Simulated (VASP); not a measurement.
**CsNi: structure and properties in VASP**

Aim: relax CsNi, then compute properties on the relaxed cell. The steps: first try, full relaxation (AM05), second relaxation, density, ELF and potential (AM05), band structure (AM05), density of states (AM05), bands along the symmetry lines (AM05 + SOC) and optical spectrum (AM05). The cell is generated by rule, not measured, and may not be a known phase. Left out of this account: 1 further run (elastic: elastic constants of a metal on too coarse a mesh).

Calculated with VASP 6.6.1; AM05, spin-polarised from a ferromagnetic start (one magnetic atom a cell); plane waves and PAW (Cs_sv, Ni), in the first sound run; inputs show where later runs differ.

## (1) The structure

Symmetry: P6/mmm, No. 191, hexagonal system. Conventional cell: a = 3.565 Å, b = 3.565 Å, c = 5.526 Å, α = 90.00°, β = 90.00°, γ = 120.00°. Nearest to Cs lie 2 Ni at 2.76 Å. Ni has 2 Cs at 2.76 Å nearest. Farther neighbours are not listed.

As a file:

```cif
data_structure
_symmetry_space_group_name_H-M 'P 1'
_symmetry_Int_Tables_number 1
_cell_length_a 3.5649
_cell_length_b 3.5649
_cell_length_c 5.5263
_cell_angle_alpha 90.000
_cell_angle_beta 90.000
_cell_angle_gamma 120.000
_cell_volume 60.82
loop_
_atom_site_label
_atom_site_type_symbol
_atom_site_fract_x
_atom_site_fract_y
_atom_site_fract_z
_atom_site_occupancy
Cs1 Cs 0.00000 0.00000 0.50000 1
Ni2 Ni 0.00000 0.00000 0.00000 1
```

## (2) First try

This run is made with a changed input; what comes of it follows.

Input file INCAR:

```
SYSTEM = CsNi
PREC = Accurate
ENCUT = 400
EDIFF = 1E-06
NELM = 54
ISMEAR = 0
SIGMA = 0.05
LREAL = .FALSE.
ALGO = Normal
GGA = AM
NBANDS = 8
ISPIN = 2
MAGMOM = 0 1
LMAXMIX = 4
LORBIT = 11
LWAVE = .FALSE.
LCHARG = .FALSE.
IBRION = 2
NSW = 30
ISIF = 3
EDIFFG = -0.01
```

Input file POSCAR:

```
CsNi
1.0
    3.5649299600      0.0000000000      0.0000000000
   -1.7824649800      3.0873199100      0.0000000000
    0.0000000000      0.0000000000      5.5263101600
Cs Ni
1 1
Direct
    0.0000000000      0.0000000000      0.5000000000
    0.0000000000      0.0000000000      0.0000000000
```

Input file KPOINTS:

```
Automatic mesh
0
Gamma
7 7 4
0 0 0
```

PAW data sets: Cs_sv and Ni (PBE family, release 64).

Started as:

```bash
$ mpirun -np 1 vasp_std
```

Output:

```text
[banner, memory and clock lines left out]
running    1 mpi-ranks, on    1 nodes
[...]
|                                                                             |
|               ----> ADVICE to this user running VASP <----                  |
|                                                                             |
|     You enforced a specific xc type in the INCAR file but a different       |
|     [... a line on the potential file left out ...]
|     I HOPE YOU KNOW WHAT YOU ARE DOING!                                     |
|                                                                             |

 LDA part: xc-table for (Slater+PW92), standard interpolation
|                                                                             |
|     EEEEEEE  RRRRRR   RRRRRR   OOOOOOO  RRRRRR      ###     ###     ###     |
|     E        R     R  R     R  O     O  R     R     ###     ###     ###     |
|     E        R     R  R     R  O     O  R     R     ###     ###     ###     |
|     EEEEE    RRRRRR   RRRRRR   O     O  RRRRRR       #       #       #      |
|     E        R   R    R   R    O     O  R   R                               |
|     E        R    R   R    R   O     O  R    R      ###     ###     ###     |
|     EEEEEEE  R     R  R     R  OOOOOOO  R     R     ###     ###     ###     |
|                                                                             |
|     The number of bands is not sufficient to hold all electrons. I am       |
|     sorry, but this calculation does not make sense. If you want to         |
|     calculate only selected states, you need to set either EFERMI or        |
|     EREF. EREF specifies around which energy states are supposed to be      |
|     calculated.                                                             |
|     I found NBANDS = 8, NELECT = 19.                                        |
|                                                                             |
|       ---->  I REFUSE TO CONTINUE WITH THIS SICK JOB ... BYE!!! <----       |
|                                                                             |

1
```

It took 0.6 s on 1 MPI rank of Intel Xeon 6975P-C (Granite Rapids), shared host.

The logs omit lines about the potential files and the build; timing stands in the text.

The run ended with an error.

VASP's message: “The number of bands is not sufficient to hold all electrons. I am sorry, but this calculation does not make sense. If you want to”. No number of this run is used.

The fault in the input: too few bands (NBANDS = 8). Raise NBANDS over half the electron count, with some empty bands.

## (3) Full relaxation (AM05)

Properties are meant for the cell that this level of theory prefers, so cell and atoms are relaxed first (ISIF = 3) until forces and stress are small; EDIFFG sets the threshold.

INCAR: that of step 2 with these lines changed.

```diff
@@ -4,3 +4,3 @@
 EDIFF = 1E-06
-NELM = 54
+NELM = 100
 ISMEAR = 0
@@ -10,3 +10,3 @@
 GGA = AM
-NBANDS = 8
+NBANDS = 16
 ISPIN = 2
@@ -18,3 +18,3 @@
 IBRION = 2
-NSW = 30
+NSW = 60
 ISIF = 3
```

POSCAR is that of step 2.

KPOINTS is that of step 2.

Started as:

```bash
$ mpirun -np 1 vasp_std
```

Output:

```text
[banner, memory and clock lines left out]
running    1 mpi-ranks, on    1 nodes
 distrk:  each k-point on    1 cores,    1 groups
 distr:  one band on    1 cores,    1 groups

 POSCAR found type information on POSCAR CsNi
 POSCAR found :  2 types and       2 ions
|                                                                             |
|               ----> ADVICE to this user running VASP <----                  |
|                                                                             |
|     You enforced a specific xc type in the INCAR file but a different       |
|     [... a line on the potential file left out ...]
|     I HOPE YOU KNOW WHAT YOU ARE DOING!                                     |
|                                                                             |

 LDA part: xc-table for (Slater+PW92), standard interpolation
 POSCAR, INCAR and KPOINTS ok, starting setup
 FFT: planning ... GRIDC
 FFT: planning ... GRID_SOFT
 FFT: planning ... GRID
 WAVECAR not read
 entering main loop
       N       E                     dE             d eps       ncg     rms          rms(c)
DAV:   1     0.100774823993E+03    0.10077E+03   -0.69712E+03  1552   0.912E+02
DAV:   2     0.317657612442E+01   -0.97598E+02   -0.90834E+02  1912   0.203E+02
DAV:   3    -0.381312321662E+01   -0.69897E+01   -0.69158E+01  1904   0.594E+01
DAV:   4    -0.393192745895E+01   -0.11880E+00   -0.11877E+00  1880   0.822E+00
DAV:   5    -0.393467734962E+01   -0.27499E-02   -0.27498E-02  1896   0.126E+00    0.419E+00
DAV:   6    -0.431869131095E+01   -0.38401E+00   -0.36469E+00  1560   0.225E+01    0.829E+00
DAV:   7    -0.369229375495E+01    0.62640E+00   -0.16463E+00  1928   0.156E+01    0.914E-01
DAV:   8    -0.364794856244E+01    0.44345E-01   -0.14236E-01  1952   0.229E+00    0.932E-01
DAV:   9    -0.364344823206E+01    0.45003E-02   -0.39772E-02  1984   0.186E+00    0.255E-01
DAV:  10    -0.364351802892E+01   -0.69797E-04   -0.14837E-03  2032   0.366E-01    0.158E-01
DAV:  11    -0.364355762313E+01   -0.39594E-04   -0.90646E-04  1912   0.253E-01    0.818E-02
DAV:  12    -0.364358622508E+01   -0.28602E-04   -0.71976E-05  1944   0.755E-02    0.486E-02
DAV:  13    -0.364361076479E+01   -0.24540E-04   -0.71063E-05  1952   0.736E-02    0.197E-02
DAV:  14    -0.364361448890E+01   -0.37241E-05   -0.88617E-06  1992   0.301E-02    0.581E-03
DAV:  15    -0.364361465732E+01   -0.16842E-06   -0.11718E-06  1336   0.100E-02
   1 F= -.36436147E+01 E0= -.36417453E+01  d E =-.364361E+01  mag=     0.2415
 curvature:   0.00 expect dE= 0.000E+00 dE for cont linesearch  0.000E+00
 trial: gam= 0.00000 g(F)=  0.375E-62 g(S)=  0.837E-01 ort = 0.000E+00 (trialstep = 0.100E+01)
 search vector abs. value=  0.837E-01
 bond charge predicted
       N       E                     dE             d eps       ncg     rms          rms(c)
DAV:   1    -0.672382235931E+01   -0.30802E+01   -0.28642E+01  1552   0.536E+01    0.205E+01
DAV:   2    -0.205806855080E+02   -0.13857E+02   -0.11985E+02  1688   0.156E+02    0.394E+01
DAV:   3    -0.690782452581E+01    0.13673E+02   -0.22559E+01  1720   0.947E+01    0.125E+01
DAV:   4    -0.400442178386E+01    0.29034E+01   -0.58303E+00  1928   0.282E+01    0.466E+00
DAV:   5    -0.380250273503E+01    0.20192E+00   -0.43818E-01  2208   0.518E+00    0.251E+00
DAV:   6    -0.371200354899E+01    0.90499E-01   -0.14114E-01  2032   0.319E+00    0.809E-01
DAV:   7    -0.371088391092E+01    0.11196E-02   -0.21019E-02  1840   0.932E-01    0.489E-01
DAV:   8    -0.371136734324E+01   -0.48343E-03   -0.45909E-03  2080   0.652E-01    0.191E-01
DAV:   9    -0.371117148558E+01    0.19586E-03   -0.97186E-04  1976   0.337E-01    0.993E-02
DAV:  10    -0.371123507068E+01   -0.63585E-04   -0.23568E-04  2048   0.103E-01    0.869E-02
DAV:  11    -0.371119914492E+01    0.35926E-04   -0.23424E-04  1952   0.166E-01    0.252E-02
DAV:  12    -0.371119632495E+01    0.28200E-05   -0.16523E-05  1816   0.362E-02    0.785E-03
DAV:  13    -0.371119636087E+01   -0.35921E-07   -0.54724E-06  1784   0.201E-02
   2 F= -.37111964E+01 E0= -.37101687E+01  d E =-.675817E-01  mag=     0.1920
[... from here on, the cycles between the ionic steps are left out ...]
   3 F= -.37264197E+01 E0= -.37255161E+01  d E =-.828050E-01  mag=     0.1936
   4 F= -.37057608E+01 E0= -.37049274E+01  d E =-.621461E-01  mag=     0.1935
   5 F= -.37283055E+01 E0= -.37274346E+01  d E =-.846909E-01  mag=     0.1938
   6 F= -.37283625E+01 E0= -.37274976E+01  d E =-.847479E-01  mag=     0.1937
   7 F= -.37386663E+01 E0= -.37380499E+01  d E =-.103038E-01  mag=     0.1938
   8 F= -.37391251E+01 E0= -.37385176E+01  d E =-.107626E-01  mag=     0.1939
   9 F= -.37391300E+01 E0= -.37385234E+01  d E =-.107675E-01  mag=     0.1938
  10 F= -.37391121E+01 E0= -.37385067E+01  d E =-.107496E-01  mag=     0.1938
 curvature:  -2.91 expect dE=-0.166E-03 dE for cont linesearch -0.680E-04
 ZBRENT: bracketing found
 ZBRENT: accuracy reached
 trial: gam= 0.00000 g(F)=  0.630E-64 g(S)=  0.571E-04 ort =-0.632E-03 (trialstep = 0.121E+01)
 search vector abs. value=  0.571E-04
 bond charge predicted
       N       E                     dE             d eps       ncg     rms          rms(c)
DAV:   1    -0.374177166657E+01   -0.26589E-02   -0.22637E-02  1536   0.180E+00    0.512E-01
DAV:   2    -0.375333435344E+01   -0.11563E-01   -0.87300E-02  1600   0.352E+00    0.117E+00
DAV:   3    -0.373918392611E+01    0.14150E-01   -0.45369E-02  1608   0.271E+00    0.769E-02
DAV:   4    -0.373914944266E+01    0.34483E-04   -0.94559E-04  1720   0.178E-01    0.306E-02
DAV:   5    -0.373914191020E+01    0.75325E-05   -0.20540E-05  1992   0.521E-02    0.112E-02
DAV:   6    -0.373914130070E+01    0.60951E-06   -0.22346E-06  1688   0.104E-02
  11 F= -.37391413E+01 E0= -.37385359E+01  d E =-.291949E-04  mag=     0.1938
 trial-energy change:   -0.000029  1 .order   -0.000039   -0.000069   -0.000009
 step:   1.3906(harm=  1.3906)  dis= 0.00000  next Energy=    -3.739152 (dE=-0.397E-04)
 reached required accuracy - stopping structural energy minimisation
```

It took 78 s on 1 MPI rank; peak memory 0.18 GiB.

From OUTCAR (step 3):

```text
ion  position               nearest neighbor table
   1  0.000  0.000  0.500-   2 2.76   2 2.76
   2  0.000  0.000  0.000-   1 2.76   1 2.76

  LATTYP: Found a hexagonal cell.
 ALAT       =     3.5649299600
 C/A-ratio  =     1.5501875835

 Subroutine GETGRP returns: Found 24 space group operations
 (whereof 24 operations were pure point group operations)

The static configuration has the point symmetry D_6h.

 Found     24 irreducible k-points:

   k-points           NKPTS =     24   k-points in BZ     NKDIM =     24   number of bands    NBANDS=     16

   dimension x,y,z NGX =    24 NGY =   24 NGZ =   36
   dimension x,y,z NGXF=    48 NGYF=   48 NGZF=   72

   ENCUT  =  400.0 eV  29.40 Ry    5.42 a.u.   5.81  5.81  9.01*2*pi/ulx,y,z

   NELECT =      19.0000    total number of electrons

 k-points in reciprocal lattice and weights: Automatic mesh
   0.00000000  0.00000000  0.00000000       0.005
   0.14285714  0.00000000  0.00000000       0.031
   0.28571429  0.00000000  0.00000000       0.031
   0.42857143 -0.00000000  0.00000000       0.031
   0.14285714  0.14285714  0.00000000       0.031
   0.28571429  0.14285714  0.00000000       0.061
   0.42857143  0.14285714  0.00000000       0.031
   0.28571429  0.28571429  0.00000000       0.031
   0.00000000  0.00000000  0.25000000       0.010
[...]
0.42857143  0.14285714  0.50000000       0.031
   0.28571429  0.28571429  0.50000000       0.031

 average (electrostatic) potential at core
       1 -48.1467       2 -85.5539

 E-fermi :   4.5223

 spin component 1
 k-point     1 :       0.0000    0.0000    0.0000
  band No.  band energies     occupation
    ...
      6       2.8024      1.00000
      7       3.5842      1.00000
      8       3.5842      1.00000
      9       3.6744      1.00000
     10       3.6744      1.00000
     11       6.3184      0.00000
     12       9.0023      0.00000
     13       9.0023      0.00000
     14       9.9205      0.00000
     15      13.6797      0.00000
    ...

 k-point     2 :       0.1429    0.0000    0.0000
  band No.  band energies     occupation
    ...
      6       2.9055      1.00000
      7       3.4289      1.00000
      8       3.5590      1.00000
      9       3.6189      1.00000
     10       3.7581      1.00000
     11       7.0240      0.00000
     12       8.3894      0.00000
     13       9.2472      0.00000
     14       9.8895      0.00000
     15      13.1524      0.00000
    ...

 k-point     3 :       0.2857    0.0000    0.0000
  band No.  band energies     occupation
    ...
      6       3.0106      1.00000
      7       3.0114      1.00000
      8       3.5023      1.00000
      9       3.6302      1.00000
     10       3.9493      1.00000
     11       5.9755      0.00000
     12       7.8653      0.00000
     13       9.7974      0.00000
     14      12.2402      0.00000
     15      12.2416      0.00000
    ...

 k-point     4 :       0.4286   -0.0000    0.0000
  band No.  band energies     occupation
    ...
      5       2.5742      1.00000
      6       2.8398      1.00000
      7       2.9881      1.00000
      8       3.4565      1.00000
      9       4.1098      1.00000
     10       4.7253      0.00000
     11       5.2896      0.00000
     12       6.9796      0.00000
     13       7.2017      0.00000
     14      11.8545      0.00000
    ...

 k-point     5 :       0.1429    0.1429    0.0000
  band No.  band energies     occupation
    ...
      6       3.0253      1.00000
      7       3.1710      1.00000
      8       3.4910      1.00000
      9       3.5308      1.00000
     10       3.9324      1.00000
     11       7.3525      0.00000
     12       8.3130      0.00000
     13       8.3130      0.00000
     14      11.5098      0.00000
     15      11.6212      0.00000
    ...

 k-point     6 :       0.2857    0.1429    0.0000
  band No.  band energies     occupation
    ...
      6       2.7965      1.00000
      7       3.1817      1.00000
      8       3.3815      1.00000
      9       3.6642      1.00000
     10       4.3859      0.99994
     11       6.6624      0.00000
     12       7.3885      0.00000
     13       8.7304      0.00000
     14      10.2229      0.00000
     15      11.1632      0.00000
    ...

  Total        0.0110670      0.0110670     -0.0146005     -0.0000000      0.0000000      0.0000000
  in kB        0.3425905      0.3425905     -0.4519719     -0.0000000      0.0000000      0.0000000
  external PRESSURE =       0.0777364 kB  Pullay stress =       0.0000000 kB

  energy-cutoff  :      400.00
  volume of cell :       51.76
      direct lattice vectors                 reciprocal lattice vectors
     3.366832807  0.000000000 -0.000000000     0.297015046  0.171481716 -0.000000000
    -1.683416404  2.915762743  0.000000000     0.000000000  0.342963433  0.000000000
     0.000000000 -0.000000000  5.272206862     0.000000000  0.000000000  0.189673893

 POSITION                                       TOTAL-FORCE (eV/Angst)
 -----------------------------------------------------------------------------------
      0.00000     -0.00000      2.63610         0.000000     -0.000000      0.000000
      0.00000      0.00000     -0.00000        -0.000000      0.000000      0.000000
 -----------------------------------------------------------------------------------
    total drift:                                0.000000     -0.000000     -0.000000

  FREE ENERGIE OF THE ION-ELECTRON SYSTEM (eV)
  ---------------------------------------------------
  free  energy   TOTEN  =        -3.7391413007 eV

  energy  without entropy=       -3.7379305984  energy(sigma->0) =       -3.73853595

 reached required accuracy - stopping structural energy minimisation

 total charge
# of ion       s       p       d       tot
------------------------------------------
    1        1.832   4.590   0.255   6.678
    2        0.365   0.174   8.467   9.006
--------------------------------------------------
tot          2.197   4.764   8.722  15.684

 magnetization (x)
# of ion       s       p       d       tot
------------------------------------------
    1        0.000  -0.000  -0.003  -0.003
    2        0.007   0.002   0.188   0.197
--------------------------------------------------
tot          0.007   0.002   0.185   0.194

[... 6 further parts left out ...]
```

CONTCAR:

```
CsNi
   1.00000000000000
     3.3668328074709399    0.0000000000000000   -0.0000000000000000
    -1.6834164037354700    2.9157627431776989    0.0000000000000000
     0.0000000000000000   -0.0000000000000000    5.2722068621820073
  Cs              Ni
     1     1
Direct
     0.0000000000000000    0.0000000000000000    0.5000000000000000
     0.0000000000000000    0.0000000000000000    0.0000000000000000
```

The cell holds one magnetic atom, so no antiferromagnetic order fits into it. The k-mesh is coarse for a metal. LASPH is off, so gradient terms of the non-spherical density inside the spheres are left out; for open d or f shells this can shift gaps and moments. The PAW data sets were made with PBE, which is usual practice but a small mismatch for other functionals. After so large a change of volume the plane waves of the start cell no longer fit, so the final stress carries a basis-set error. The run keeps the 24 symmetry operations of its start, so it cannot find a distortion of lower symmetry.

Relaxation path:

```csv
step,energy less that of the first step (eV),largest force (eV/Å),pressure (GPa),volume (Å³)
1,0.0000,0.0000,-2.77,60.82
2,-0.0676,0.0000,-1.58,56.30
3,-0.0828,0.0000,-0.77,54.21
4,-0.0621,0.0000,1.90,50.18
5,-0.0847,0.0000,-0.37,53.39
6,-0.0847,0.0000,-0.33,53.21
7,-0.0951,0.0000,-0.01,51.99
8,-0.0955,0.0000,0.04,51.72
9,-0.0955,0.0000,0.00,51.69
10,-0.0955,0.0000,0.09,51.63
11,-0.0955,0.0000,0.01,51.76
```

| conventional cell, symmetrised | before | after | change |
| --- | --- | --- | --- |
| a (Å) | 3.565 | 3.367 | -5.6 % |
| b (Å) | 3.565 | 3.367 | -5.6 % |
| c (Å) | 5.526 | 5.272 | -4.6 % |
| volume (Å³/atom) | 30.41 | 25.88 | -14.9 % |

The relaxed structure:

```cif
data_structure
_symmetry_space_group_name_H-M 'P 1'
_symmetry_Int_Tables_number 1
_cell_length_a 3.3668
_cell_length_b 3.3668
_cell_length_c 5.2722
_cell_angle_alpha 90.000
_cell_angle_beta 90.000
_cell_angle_gamma 120.000
_cell_volume 51.76
loop_
_atom_site_label
_atom_site_type_symbol
_atom_site_fract_x
_atom_site_fract_y
_atom_site_fract_z
_atom_site_occupancy
Cs1 Cs 0.00000 0.00000 0.50000 1
Ni2 Ni 0.00000 0.00000 0.00000 1
```

Numbers from this step:

| Quantity | Value |
| --- | --- |
| electrons | 19 |
| bands | 16 |
| irreducible k-points | 24 |
| symmetry operations | 24 |
| free energy (TOTEN) | -3.739 eV |
| energy at zero smearing | -3.739 eV |
| Fermi energy | 4.522 eV |
| pressure | 0.007774 GPa |
| moment of the cell, from the last line of the log | 0.1938 μB |
| metallic | yes |
| SCF cycles over all ionic steps | 110 |

Spin moment in the PAW sphere by atom:

```
atom  spin moment in the PAW sphere (μB)
 Cs1                              -0.003
 Ni2                               0.197
```

It ends with forces that vanish by symmetry and a pressure of 0.01 GPa.

(Part 1 of 4 ends here.)

[Lines on the potential files, build, host, timing and source positions are cut from VASP's logs without a mark.]

[Logs are printed without paths, hosts, clocks, repeated set-up lines and the standing remarks that a program may print on its own settings, such as how far it seeks lower states.]

[Hosts, paths, dates, database ids (printed as entryN), source tags and the programs' standing remarks are cut or masked in the printed files.]

[A measured line is paired with the nearest computed mode of its activity, which favours agreement.]

[In band tables of VASP the shares of atoms and orbitals are scaled to a sum of 1 inside the atoms' spheres.]
